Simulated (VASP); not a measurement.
Calculation: PBE GGA, VASP's PBE PAW potentials (set 64) (plane waves; VASP).

VASP ran on this input.

### KPOINTS
```
Automatic mesh
0
gamma
9 9 2
0 0 0
```

INCAR:
```
! general
SYSTEM  = MoSe2
PREC    = Normal
ENCUT   = 400
LREAL   = F
LASPH   = T

! electronic loop
EDIFF   = 1E-5
NELM    = 100
NELMIN  = 4
ALGO    = Fast
LMAXMIX = 4

! smearing
ISMEAR  = 0
SIGMA   = 0.05

! functional
GGA     = PE

! ions
IBRION  = 2
NSW     = 20
ISIF    = 2
EDIFFG  = -0.03

! output
LWAVE   = F
LCHARG  = F
```

File POSCAR:
```
MoSe2
1
    3.3177738514     0.0000000000     0.0000000000
   -1.6588869258     2.8732763299     0.0000000000
    0.0000000000     0.0000000000    17.6891330443
Mo Se
1 2
Direct
  0.0000000000   0.0000000000   0.0000000000
  0.3333330000   0.6666670000   0.0940100000
  0.3333330000   0.6666670000   0.9059900000
```

POTCAR, in this order: Mo Se (PBE.64 set). Program: vasp_std.

Output of the run:

### OSZICAR
```
       N       E                     dE             d eps       ncg     rms          rms(c)
DAV:   1     0.107028475125E+03    0.10703E+03   -0.55668E+03   624   0.834E+02
DAV:   2    -0.104777691541E+02   -0.11751E+03   -0.11224E+03  1027   0.181E+02
DAV:   3    -0.208803559122E+02   -0.10403E+02   -0.10298E+02   839   0.631E+01
DAV:   4    -0.210631219369E+02   -0.18277E+00   -0.18185E+00   842   0.995E+00
DAV:   5    -0.210663587685E+02   -0.32368E-02   -0.32353E-02   784   0.122E+00    0.183E+01
RMM:   6    -0.203481279181E+02    0.71823E+00   -0.32978E+00   624   0.108E+01    0.520E+00
RMM:   7    -0.201221122041E+02    0.22602E+00   -0.10460E+00   624   0.676E+00    0.563E+00
RMM:   8    -0.199735623618E+02    0.14855E+00   -0.48354E-01   624   0.457E+00    0.638E-01
RMM:   9    -0.199745243201E+02   -0.96196E-03   -0.60159E-02   630   0.182E+00    0.359E-01
RMM:  10    -0.199749957548E+02   -0.47143E-03   -0.14312E-02   644   0.597E-01    0.156E-01
RMM:  11    -0.199747986389E+02    0.19712E-03   -0.29903E-03   624   0.383E-01    0.182E-01
RMM:  12    -0.199746792165E+02    0.11942E-03   -0.76290E-04   634   0.164E-01    0.395E-02
RMM:  13    -0.199746862784E+02   -0.70618E-05   -0.14505E-04   616   0.639E-02    0.377E-02
RMM:  14    -0.199746822059E+02    0.40725E-05   -0.22660E-05   436   0.287E-02
   1 F= -.19974682E+02 E0= -.19974682E+02  d E =-.199747E+02
       N       E                     dE             d eps       ncg     rms          rms(c)
DAV:   1    -0.199750878904E+02   -0.40161E-03   -0.60255E-02   729   0.150E+00    0.165E-01
RMM:   2    -0.199752874380E+02   -0.19955E-03   -0.22502E-03   624   0.332E-01    0.134E-01
RMM:   3    -0.199753060691E+02   -0.18631E-04   -0.23856E-04   624   0.120E-01    0.621E-02
RMM:   4    -0.199753271655E+02   -0.21096E-04   -0.92450E-05   597   0.650E-02    0.479E-02
RMM:   5    -0.199753350683E+02   -0.79028E-05   -0.22912E-05   418   0.384E-02
   2 F= -.19975335E+02 E0= -.19975335E+02  d E =-.652862E-03
```

OUTCAR:
```
------------------------ aborting loop because EDIFF is reached ----------------------------------------
  FORCE on cell =-STRESS in cart. coord.  units (eV):
  Direction    XX          YY          ZZ          XY          YZ          ZX
  --------------------------------------------------------------------------------------
  Total       -0.0004505     -0.0004505      0.0380746      0.0000000     -0.0000000     -0.0000000
  in kB       -0.0042808     -0.0042808      0.3617558      0.0000000     -0.0000000     -0.0000000
  external PRESSURE =       0.1177314 kB  Pullay stress =       0.0000000 kB
  volume of cell :      168.63
      direct lattice vectors                 reciprocal lattice vectors
     3.317773851  0.000000000  0.000000000     0.301406921  0.174017373  0.000000000
    -1.658886926  2.873276330  0.000000000     0.000000000  0.348034747  0.000000000
     0.000000000  0.000000000 17.689133044     0.000000000  0.000000000  0.056531883
 POSITION                                       TOTAL-FORCE (eV/Angst)
 -----------------------------------------------------------------------------------
      3.31777      0.00000      0.00000         0.000000      0.000000      0.000000
     -0.00000      1.91552      1.66814        -0.000000      0.000000      0.012309
     -0.00000      1.91552     16.02100        -0.000000      0.000000     -0.012309
 -----------------------------------------------------------------------------------
    total drift:                                0.001203     -0.000695     -0.000000
  FREE ENERGIE OF THE ION-ELECTRON SYSTEM (eV)
  ---------------------------------------------------
  free  energy   TOTEN  =       -19.9753350683 eV

  energy  without entropy=      -19.9753350683  energy(sigma->0) =      -19.97533507

 reached required accuracy - stopping structural energy minimisation
```
(Selected blocks of OUTCAR.)

File CONTCAR:
```
MoSe2
   1.00000000000000
     3.3177738514000001    0.0000000000000000    0.0000000000000000
    -1.6588869258000001    2.8732763298999999    0.0000000000000000
     0.0000000000000000    0.0000000000000000   17.6891330443000001
  Mo              Se
     1     2
Direct
     1.0000000000000000    0.0000000000000000    0.0000000000000000
     0.3333330000000032    0.6666669999999968    0.0943028616401546
     0.3333330000000032    0.6666669999999968    0.9056971383598453
```

The cell is a sheet with vacuum, built from a database entry that may be metastable or hypothetical.
